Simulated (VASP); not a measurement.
Here is the system:

```
GaP
1.0
    3.88045     0.00000     0.00000
   -1.94023     3.36057     0.00000
    0.00000     0.00000     6.38427
Ga P
2 2
Direct
  0.33333   0.66667   0.00023
  0.66667   0.33333   0.50023
  0.33333   0.66667   0.37477
  0.66667   0.33333   0.87477
```

Level of theory: PBE GGA, VASP's PBE PAW potentials (set 64) (plane waves; VASP 6.6.1). Run with 400 eV cut-off, 7×7×4 Γ-centred mesh, tetrahedra with Blöchl corrections, potentials Ga_d P.

The cores are frozen, which limits the accuracy of field gradients.

Q: Give the principal components of the electric field gradient (V/Å²) and the asymmetry η at each nucleus.

A: 
```
atom   Vxx   Vyy  Vzz     η
----  ----  ----  ---  ----
Ga1   -1.7  -1.7  3.3  0.00
Ga2   -1.7  -1.7  3.3  0.00
P3    -2.1  -2.1  4.1  0.00
P4    -2.1  -2.1  4.1  0.00
```

The structure was generated: GaP was put into the wurtzite type (P6_3mc), which need not be its known phase. It was relaxed first, which changed the volume by +13 %.
